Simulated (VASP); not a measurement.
OSZICAR of a VASP run on ZrO$_{2}$ (fluorite):

File OSZICAR:
```
       N       E                     dE             d eps       ncg     rms          rms(c)
DAV:   1     0.190379513956E+03    0.19038E+03   -0.14558E+04   640   0.153E+03
DAV:   2    -0.271588303104E+02   -0.21754E+03   -0.21538E+03   832   0.391E+02
DAV:   3    -0.346653691914E+02   -0.75065E+01   -0.74968E+01   960   0.726E+01
DAV:   4    -0.349005538978E+02   -0.23518E+00   -0.23515E+00   896   0.938E+00
DAV:   5    -0.349031784190E+02   -0.26245E-02   -0.26245E-02   824   0.875E-01    0.249E+01
DAV:   6    -0.286286687256E+02    0.62745E+01   -0.36223E+01   696   0.470E+01    0.994E+00
DAV:   7    -0.285848782080E+02    0.43791E-01   -0.13915E+00   904   0.977E+00    0.618E+00
DAV:   8    -0.285588289014E+02    0.26049E-01   -0.16851E-01   816   0.430E+00    0.454E-01
DAV:   9    -0.285594244503E+02   -0.59555E-03   -0.16668E-02   912   0.917E-01    0.320E-01
DAV:  10    -0.285605127825E+02   -0.10883E-02   -0.53758E-03   696   0.729E-01    0.149E-01
DAV:  11    -0.285605221077E+02   -0.93252E-05   -0.16941E-03   872   0.344E-01    0.136E-01
DAV:  12    -0.285604689970E+02    0.53111E-04   -0.31588E-04   736   0.142E-01    0.480E-03
DAV:  13    -0.285604707657E+02   -0.17687E-05   -0.12960E-05   816   0.266E-02    0.463E-03
DAV:  14    -0.285604708649E+02   -0.99206E-07   -0.23487E-06   672   0.103E-02
   1 F= -.29188470E+02 E0= -.29188470E+02  d E =-.291885E+02
```

Task: Which electronic solver shows in the log?

Result: It is blocked Davidson (ALGO = Normal, or the opening steps of other solvers). The INCAR had ALGO = Normal.

Task: Can the final energy be trusted as converged?

Result: The run converged. It stopped with EDIFF = 1E-6, NELM = 100, NSW = 60 and EDIFFG = -0.02 after 1 ionic step (PBE GGA with D4 dispersion, plane waves, VASP's PBE PAW potentials (set 64)).

The compound is ZrO2 in the fluorite structure, the high-temperature cubic form, which is unstable at 0 K; the monoclinic form is the stable one. The run was set to relax the cell as well (ISIF = 3), but it met its stopping criterion at the starting cell, a = 5.09 Å, and left it unchanged.
